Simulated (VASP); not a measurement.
# CaZn3 (Pm-3m) in VASP: further runs, part 2 of 2

VASP 6.6.1.

### 3 Relaxation of cell and atoms, PBE

This run uses another cell than the first one, of 17.60 Å³/atom.

INCAR reads:

```
ALGO     = Normal         # electronic algorithm
EDIFF    = 1E-7           # SCF threshold, eV
EDIFFG   = -0.01          # ionic threshold
ENCUT    = 500            # plane-wave cutoff, eV
GGA      = PE             # functional
GGA_COMPAT= False        
IBRION   = 2              # ionic algorithm
ISIF     = 3              # what is computed and relaxed
ISMEAR   = -1             # smearing method
LASPH    = True           # aspherical terms in the spheres
LCHARG   = False          # write CHGCAR
LREAL    = False          # projectors in reciprocal space
LWAVE    = False          # write WAVECAR
NELM     = 120            # most SCF steps
NELMIN   = 4            
NSW      = 100            # ionic steps
PREC     = Accurate       # precision mode
SIGMA    = 0.1            # smearing width, eV
```

KPOINTS reads:

```
k-points
0
Gamma
  8 8 8
```

POSCAR reads:

```
CaZn3
1.0
    4.1290730000      0.0000000000      0.0000000000
    0.0000000000      4.1290730000      0.0000000000
    0.0000000000      0.0000000000      4.1290730000
Ca Zn
1 3
Direct
    0.0000000000      0.0000000000      0.0000000000
    0.0000000000      0.5000000000      0.5000000000
    0.5000000000      0.0000000000      0.5000000000
    0.5000000000      0.5000000000      0.0000000000
```

Potentials or basis: VASP PAW PBE potentials, release 64 (Ca_sv, Zn).

The run is started by

```bash
> cat potpaw_PBE.64/Ca_sv/POTCAR potpaw_PBE.64/Zn/POTCAR > POTCAR
> mpirun -np 1 vasp_std > vasp.out
```

OUTCAR:

```text
EDIFF = 1E-7
   EDIFFG = -0.01
   ENCUT = 500
   GGA = PE
   IBRION = 2
   ISIF = 3
   ISMEAR = -1
   LASPH = True
   LREAL = False
   NELM = 120
   NELMIN = 4
   NSW = 100
   PREC = Accurate

 ion  position               nearest neighbor table
   1  0.000  0.000  0.000-   2 2.92   3 2.92   4 2.92   2 2.92   3 2.92   2 2.92   4 2.92   2 2.92
                             3 2.92   4 2.92   3 2.92   4 2.92
   2  0.000  0.500  0.500-   1 2.92   3 2.92   4 2.92   1 2.92   4 2.92   1 2.92   3 2.92   1 2.92
                             3 2.92   4 2.92   4 2.92   3 2.92
   3  0.500  0.000  0.500-   1 2.92   2 2.92   4 2.92   1 2.92   4 2.92   2 2.92   4 2.92   4 2.92
                             1 2.92   2 2.92   1 2.92   2 2.92
   4  0.500  0.500  0.000-   1 2.92   2 2.92   3 2.92   2 2.92   3 2.92   1 2.92   3 2.92   3 2.92
                             1 2.92   2 2.92   2 2.92   1 2.92

  LATTYP: Found a simple cubic cell.
 ALAT       =     4.1290730000

  Lattice vectors:

 A1 = (   4.1290730000,   0.0000000000,   0.0000000000)
 A2 = (   0.0000000000,   4.1290730000,   0.0000000000)
 A3 = (   0.0000000000,   0.0000000000,   4.1290730000)

Analysis of symmetry for initial positions (statically):
=====================================================================
[... 183 lines left out ...]
  -------------------------------------------------------------------------------------
  Total        3.7564068      3.7564068      3.7564068      0.0000000     -0.0000000      0.0000000
  in kB       85.4920079     85.4920079     85.4920079      0.0000000     -0.0000000      0.0000000
  external PRESSURE =      85.4920079 kB  Pullay stress =       0.0000000 kB
[... 63 lines left out ...]
--------------------------------------- Ionic step        3  -------------------------------------------

 number of electron      46.0000097 magnetization

 Free energy of the ion-electron system (eV)
  ---------------------------------------------------
  ext. energy  EPLUGINS =         0.00000000
  ---------------------------------------------------
  free energy    TOTEN  =        -5.68244026 eV

  energy without entropy =       -5.61118476  energy(sigma->0) =       -5.64681251

 E-fermi :   2.4384     XC(G=0): -10.1738

 val. band max:        2.3776074054   @ k =   0.3750   0.2500   0.1250
 cond. band min:       2.4396450452   @ k =   0.3750   0.2500   0.0000
 fundamental gap:      0.0620376398
 Fermi energy:         2.4383729652

 k-point     1 :       0.0000    0.0000    0.0000
  band No.  band energies     occupation
      1     -38.2866      2.00000
      2     -19.3458      2.00000
      3     -19.3458      2.00000
      4     -19.3458      2.00000
      5      -5.4038      2.00000
      6      -4.9284      2.00000
[... 709 lines left out ...]
     26       4.9561      0.00000
     27       6.3353      0.00000

 [... further k-points ...]

------------------------ aborting loop because EDIFF is reached ----------------------------------------

  FORCE on cell =-STRESS in cart. coord.  units (eV):
  Direction    XX          YY          ZZ          XY          YZ          ZX
  --------------------------------------------------------------------------------------
  -------------------------------------------------------------------------------------
  Total       -0.0290316     -0.0290316     -0.0290316     -0.0000000     -0.0000000     -0.0000000
  in kB       -0.5701617     -0.5701617     -0.5701617     -0.0000000     -0.0000000     -0.0000000
  external PRESSURE =      -0.5701617 kB  Pullay stress =       0.0000000 kB
[... 19 lines left out ...]
  FREE ENERGIE OF THE ION-ELECTRON SYSTEM (eV)
  ---------------------------------------------------
  free  energy   TOTEN  =        -5.6824402621 eV

  energy  without entropy=       -5.6111847640  energy(sigma->0) =       -5.64681251

 reached required accuracy - stopping structural energy minimisation
```

OSZICAR:

```text
N       E                     dE             d eps       ncg     rms          rms(c)
DAV:   1     0.319548181457E+03    0.31955E+03   -0.22748E+04  1890   0.233E+03
[... 32 lines left out ...]
DAV:   4    -0.568259419611E+01    0.36679E-02   -0.83813E-03  3062   0.490E-01    0.134E-01
DAV:   5    -0.568250996486E+01    0.84231E-04   -0.84299E-04  2215   0.185E-01    0.809E-02
DAV:   6    -0.568244178684E+01    0.68178E-04   -0.98082E-05  2671   0.847E-02    0.207E-02
DAV:   7    -0.568243994988E+01    0.18370E-05   -0.22311E-05  2264   0.345E-02    0.323E-03
DAV:   8    -0.568244005061E+01   -0.10073E-06   -0.16613E-06  2638   0.832E-03    0.290E-03
DAV:   9    -0.568244018356E+01   -0.13295E-06   -0.20909E-07  1834   0.404E-03    0.741E-04
DAV:  10    -0.568244026208E+01   -0.78519E-07   -0.24744E-08  1107   0.142E-03
   3 F= -.56824403E+01 E0= -.56468125E+01  d E =-.258616E+00
```

Run time: 4.7 min. Hardware: 1 thread of Intel Xeon 8259CL, shared host; peak memory 0.21 GiB.

What came out:

```yaml
Free_energy: -5.6824 eV
Relaxed_volume: 20.39 Å³/atom
Relaxed_cell: a = 4.337 Å, b = 4.337 Å, c = 4.337 Å, α = 90.00°, β = 90.00°, γ = 90.00°
Space_group_after_relaxing_to_0.1_Å: Pm-3m (No. 221)
Energy_gained_by_relaxing: 64.7 meV/atom
Ionic_steps: 3
Pressure_after_relaxing: -0.1 GPa
Band_gap_on_the_k_mesh: zero (bands 23 and 24 overlap by 1.69 eV)
```

The path:
```
step  energy change (eV)  largest force (eV/Å)  pressure (GPa)  volume (Å³)
   1              0.0000                0.0000            8.55        70.40
   2             -0.2568                0.0000            0.57        80.41
   3             -0.2586                0.0000           -0.06        81.58
```

Final structure:
```
Ca Zn
1.0
     4.33705    0.00000    0.00000
     0.00000    4.33705    0.00000
     0.00000    0.00000    4.33705
Ca Zn
1 3
Direct
  0.00000 0.00000 0.00000
  0.00000 0.50000 0.50000
  0.50000 0.00000 0.50000
  0.50000 0.50000 0.00000
```

Levels at points of the mesh, in eV from the Fermi level:
```csv
k point,band 21,band 22,band 23,band 24,band 25,band 26
"(0.00, 0.00, 0.00)",-0.68,-0.68,0.23,0.23,0.23,3.83
"(0.50, 0.00, 0.00)",-5.30,0.51,0.51,0.75,1.19,3.34
"(0.50, 0.50, 0.00)",-3.59,-3.59,-2.21,1.61,1.61,3.51
"(0.50, 0.50, 0.50)",-2.70,-2.70,-1.90,-0.97,-0.97,-0.97
```

Caveat: the volume moved by over 15 % at a fixed basis, so the end points are rough.

The gap in the log of VASP goes by the Fermi energy; the results here count the filled bands.